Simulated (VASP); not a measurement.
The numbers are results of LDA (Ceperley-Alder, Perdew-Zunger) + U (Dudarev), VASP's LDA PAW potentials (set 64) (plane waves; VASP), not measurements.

Input for VASP

File KPOINTS:
```
Automatic mesh
0
Gamma
10 10 1
0 0 0
```

INCAR:
```
SYSTEM = NiO
PREC = Accurate; ENCUT = 400; LREAL = .False.
LASPH = .True.
EDIFF = 1E-6; NELM = 100; ALGO = Normal
LMAXMIX = 4
ISMEAR = 1; SIGMA = 0.136
ISPIN = 2
LDAUL = 2 -1
LDAUU = 6.2 0
LDAUJ = 0 0
LDAU = .True.; LDAUTYPE = 2
ISIF = 2
LWAVE = .False.; LCHARG = .False.; LORBIT = 11
```

### POSCAR
```
NiO
1.0
  2.9776540000   0.0000000000   0.0000000000
 -2.9776540000   2.9776540000   0.0000000000
  0.0000000000   0.0000000000  22.2795000000
Ni O
4 4
Cartesian
  0.0000000000   0.0000000000  10.0931036490
 -1.4888270000   1.4888270000   7.9999891830
  0.0000000000   0.0000000000  14.2795108170
 -1.4888270000   1.4888270000  12.1863072330
 -1.4888270000   1.4888270000  10.0931036490
  0.0000000000   0.0000000000   7.9999891830
 -1.4888270000   1.4888270000  14.2795108170
  0.0000000000   0.0000000000  12.1863072330
```

POTCAR, in this order: Ni O (LDA.64 set). Program: vasp_std. The INCAR's line for the spin-polarised start is left out here.

Output of the run:

### OSZICAR
```
       N       E                     dE             d eps       ncg     rms          rms(c)
DAV:   1     0.596207822553E+03    0.59621E+03   -0.25851E+04  3192   0.144E+03
DAV:   2     0.726082814719E+02   -0.52360E+03   -0.49717E+03  3734   0.377E+02
DAV:   3    -0.350397545569E+02   -0.10765E+03   -0.10290E+03  3894   0.192E+02
DAV:   4    -0.406037191092E+02   -0.55640E+01   -0.54461E+01  3538   0.451E+01
DAV:   5    -0.408145808686E+02   -0.21086E+00   -0.21052E+00  4226   0.855E+00    0.234E+01
DAV:   6    -0.423158201939E+02   -0.15012E+01   -0.62857E+01  4640   0.108E+02    0.272E+01
DAV:   7    -0.396289335012E+02    0.26869E+01   -0.20746E+01  3794   0.115E+02    0.218E+01
DAV:   8    -0.419869431246E+02   -0.23580E+01   -0.11944E+01  4534   0.975E+01    0.293E+01
DAV:   9    -0.402216629090E+02    0.17653E+01   -0.10196E+01  5112   0.634E+01    0.131E+01
DAV:  10    -0.412117654789E+02   -0.99010E+00   -0.24740E+00  4936   0.226E+01    0.924E+00
DAV:  11    -0.415730100414E+02   -0.36124E+00   -0.25608E+00  4982   0.188E+01    0.717E+00
DAV:  12    -0.418000026654E+02   -0.22699E+00   -0.50324E-01  4746   0.862E+00    0.928E+00
DAV:  13    -0.418105660712E+02   -0.10563E-01   -0.40850E-01  4656   0.992E+00    0.702E+00
DAV:  14    -0.421660796965E+02   -0.35551E+00   -0.18242E-01  4840   0.824E+00    0.624E+00
DAV:  15    -0.427673848704E+02   -0.60131E+00   -0.70570E-01  5966   0.166E+01    0.568E+00
DAV:  16    -0.428550661843E+02   -0.87681E-01   -0.25933E-01  3430   0.349E+00    0.560E+00
DAV:  17    -0.429338939806E+02   -0.78828E-01   -0.35915E-02  5378   0.409E+00    0.511E+00
DAV:  18    -0.429786466430E+02   -0.44753E-01   -0.17151E-01  4834   0.106E+01    0.507E+00
DAV:  19    -0.435262367313E+02   -0.54759E+00   -0.86993E-01  4802   0.229E+01    0.385E+00
DAV:  20    -0.436367421969E+02   -0.11051E+00   -0.86303E-01  5234   0.149E+01    0.391E+00
DAV:  21    -0.437387403148E+02   -0.10200E+00   -0.48162E-01  4338   0.131E+01    0.200E+00
DAV:  22    -0.437275369787E+02    0.11203E-01   -0.81023E-02  4588   0.354E+00    0.158E+00
DAV:  23    -0.437290583565E+02   -0.15214E-02   -0.31115E-02  4846   0.187E+00    0.119E+00
DAV:  24    -0.437291933322E+02   -0.13498E-03   -0.59158E-02  5666   0.335E+00    0.906E-01
DAV:  25    -0.437196622368E+02    0.95311E-02   -0.21375E-02  4778   0.323E+00    0.862E-01
DAV:  26    -0.437193908954E+02    0.27134E-03   -0.84958E-03  4474   0.183E+00    0.106E+00
DAV:  27    -0.437130978530E+02    0.62930E-02   -0.53928E-03  4630   0.113E+00    0.118E+00
DAV:  28    -0.437081080154E+02    0.49898E-02   -0.10475E-03  4728   0.401E-01    0.125E+00
DAV:  29    -0.437116757159E+02   -0.35677E-02   -0.41203E-04  4022   0.359E-01    0.121E+00
DAV:  30    -0.437217857033E+02   -0.10110E-01   -0.21548E-03  5516   0.961E-01    0.979E-01
DAV:  31    -0.437385244612E+02   -0.16739E-01   -0.61874E-03  5064   0.163E+00    0.535E-01
DAV:  32    -0.437417343605E+02   -0.32099E-02   -0.30380E-03  4450   0.577E-01    0.412E-01
DAV:  33    -0.437411027013E+02    0.63166E-03   -0.59955E-04  4766   0.414E-01    0.387E-01
DAV:  34    -0.437409153014E+02    0.18740E-03   -0.12888E-03  6064   0.741E-01    0.319E-01
DAV:  35    -0.437411762245E+02   -0.26092E-03   -0.71795E-04  5316   0.471E-01    0.288E-01
DAV:  36    -0.437416630294E+02   -0.48680E-03   -0.36646E-04  5386   0.286E-01    0.276E-01
DAV:  37    -0.437432826663E+02   -0.16196E-02   -0.55812E-04  4358   0.521E-01    0.175E-01
DAV:  38    -0.437436555147E+02   -0.37285E-03   -0.23068E-04  4648   0.183E-01    0.125E-01
DAV:  39    -0.437437808487E+02   -0.12533E-03   -0.79137E-05  3840   0.754E-02    0.113E-01
DAV:  40    -0.437437897993E+02   -0.89506E-05   -0.50159E-05  5264   0.144E-01    0.125E-01
DAV:  41    -0.437440921529E+02   -0.30235E-03   -0.10014E-04  5068   0.187E-01    0.662E-02
DAV:  42    -0.437441757199E+02   -0.83567E-04   -0.59672E-05  4416   0.121E-01    0.272E-02
DAV:  43    -0.437441875003E+02   -0.11780E-04   -0.15806E-05  3370   0.599E-02    0.176E-02
DAV:  44    -0.437441966855E+02   -0.91852E-05   -0.11558E-05  4196   0.407E-02    0.768E-03
DAV:  45    -0.437441996878E+02   -0.30023E-05   -0.28724E-06  2558   0.245E-02    0.397E-03
DAV:  46    -0.437441993217E+02    0.36615E-06   -0.18747E-06  2280   0.147E-02
   1 F= -.43744199E+02 E0= -.43744308E+02  d E =0.325415E-03  mag=     3.9993
```

File OUTCAR:
```
------------------------ aborting loop because EDIFF is reached ----------------------------------------
  FORCE on cell =-STRESS in cart. coord.  units (eV):
  Direction    XX          YY          ZZ          XY          YZ          ZX
  --------------------------------------------------------------------------------------
  Total      -16.3737723    -16.3737723    -11.2027235      0.0000000      0.0000000      0.0000000
  in kB     -132.8022475   -132.8022475    -90.8615819      0.0000000      0.0000000      0.0000000
  external PRESSURE =    -118.8220256 kB  Pullay stress =       0.0000000 kB
  volume of cell :      197.54
      direct lattice vectors                 reciprocal lattice vectors
     2.977654000  0.000000000  0.000000000     0.335834855  0.335834855  0.000000000
    -2.977654000  2.977654000  0.000000000     0.000000000  0.335834855  0.000000000
     0.000000000  0.000000000 22.279500000     0.000000000  0.000000000  0.044884311
 POSITION                                       TOTAL-FORCE (eV/Angst)
 -----------------------------------------------------------------------------------
      0.00000      0.00000     10.09310         0.000000      0.000000     -0.311551
     -1.48883      1.48883      7.99999         0.000000      0.000000      0.980367
      0.00000      0.00000     14.27951         0.000000      0.000000     -0.980367
     -1.48883      1.48883     12.18631         0.000000      0.000000      0.311551
     -1.48883      1.48883     10.09310        -0.000000      0.000000     -0.081564
      0.00000      0.00000      7.99999         0.000000      0.000000      0.462048
     -1.48883      1.48883     14.27951        -0.000000     -0.000000     -0.462048
      0.00000      0.00000     12.18631         0.000000      0.000000      0.081564
 -----------------------------------------------------------------------------------
    total drift:                                0.000000      0.000000      0.172858
  FREE ENERGIE OF THE ION-ELECTRON SYSTEM (eV)
  ---------------------------------------------------
  free  energy   TOTEN  =       -43.7441993217 eV

  energy  without entropy=      -43.7445247365  energy(sigma->0) =      -43.74430779

 total charge

# of ion       s       p       d       tot
------------------------------------------
    1        0.346   0.418   8.248   9.012
    2        0.326   0.351   8.234   8.912
    3        0.326   0.351   8.234   8.912
    4        0.346   0.418   8.248   9.012
    5        1.561   3.440   0.000   5.001
    6        1.561   3.398   0.000   4.958
    7        1.561   3.398   0.000   4.958
    8        1.561   3.440   0.000   5.001
--------------------------------------------------
tot          7.586  15.214  32.965  55.765

 magnetization (x)

# of ion       s       p       d       tot
------------------------------------------
    1        0.007   0.008   1.731   1.745
    2       -0.001   0.000  -0.015  -0.015
    3       -0.001   0.000  -0.015  -0.015
    4        0.007   0.008   1.731   1.745
    5        0.012   0.083   0.000   0.094
    6        0.014   0.158   0.000   0.172
    7        0.014   0.158   0.000   0.172
    8        0.012   0.083   0.000   0.094
--------------------------------------------------
tot          0.063   0.498   3.433   3.994
```
(Selected blocks of OUTCAR.)

### OUTCAR
```
 val. band max:       -0.5894695540   @ k =   0.0000   0.5000   0.0000

 cond. band min:       0.2525861653   @ k =   0.0000   0.0000   0.0000


 Fermi energy:        -0.4922844086

 spin component 1

 k-point     1 :       0.0000    0.0000    0.0000
  band No.  band energies     occupation
      1     -19.2774      1.00000
      2     -18.7180      1.00000
      3     -18.0367      1.00000
      4     -17.9791      1.00000
      5      -7.3335      1.00000
      6      -7.0903      1.00000
      7      -6.6673      1.00000
      8      -6.5222      1.00000
      9      -6.3619      1.00000
     10      -6.0499      1.00000
     11      -5.8564      1.00000
     12      -5.8443      1.00000
     13      -5.8227      1.00000
     14      -5.7640      1.00000
     15      -5.7640      1.00000
     16      -5.5157      1.00000
     17      -5.5157      1.00000
     18      -5.4898      1.00000
     19      -5.4658      1.00000
     20      -4.9969      1.00000
     21      -4.9969      1.00000
     22      -4.7761      1.00000
     23      -4.7761      1.00000
     24      -3.7998      1.00000
     25      -3.4301      1.00000
     26      -3.4301      1.00000
     27      -3.2429      1.00000
     28      -3.0819      1.00000
     29      -2.8500      1.00000
     30      -2.8500      1.00000
     31      -2.4463      1.00000
     32      -2.4463      1.00000
     33      -2.3876      1.00000
     34      -2.3876      1.00000
     35       0.4712     -0.00000
     36       0.7337     -0.00000
     37       1.5507     -0.00000
     38       1.9833     -0.00000

 k-point     2 :       0.1000    0.0000    0.0000
  band No.  band energies     occupation
      1     -19.1317      1.00000
      2     -18.5992      1.00000
      3     -17.9508      1.00000
      4     -17.9118      1.00000
      5      -7.3774      1.00000
      6      -7.1454      1.00000
      7      -7.0515      1.00000
      8      -6.9827      1.00000
...
```

At this cut-off the stress carries a Pulay error, which pulls relaxed volumes low. The cell holds a wide vacuum, so values per volume refer to the whole cell. The run has a spin-polarised start. The Ni moments were started at only 0.1 μB each. Other spin orders were not tried in this run. The two outer Ni atoms ended with almost no moment, while the inner ones reached 1.7 μB. Ni in NiO is normally high-spin, so this is probably not the ground state, and the energy, gap and forces belong to this low-spin surface state.

The cell is an unrelaxed four-layer slab of rocksalt NiO with vacuum.
